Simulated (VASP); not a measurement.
Data:

```
CELL_PARAMETERS angstrom
      0.00000     2.09909     2.03795
      2.03795     0.00000     2.03795
      2.03795     2.09909     0.00000
ATOMIC_POSITIONS crystal
  V  0.00000 0.00000 0.00000
  N  0.50000 0.50000 0.50000
```

Calculation: PBEsol GGA, VASP's PBE PAW potentials (set 64) (plane waves; VASP 6.6.1). Settings: 600 eV cut-off, 14×14×14 Γ-centred mesh, first-order Methfessel-Paxton smearing of 0.10 eV, potentials V_sv N.

### Question
Give the stress tensor in GPa (positive for a compressed cell).

### Answer

```
 -5.63    0.00    0.00
  0.00  -16.18    0.00
  0.00    0.00   -5.63
```
The pressure is its mean diagonal, -9.15 GPa.

The compound is VN in the rock salt structure, which distorts at low temperature. This cell was strained or had an atom moved on purpose. The run is not spin-polarised, so no magnetic state was tried. VASP warned that the highest band is occupied, so more bands are needed.
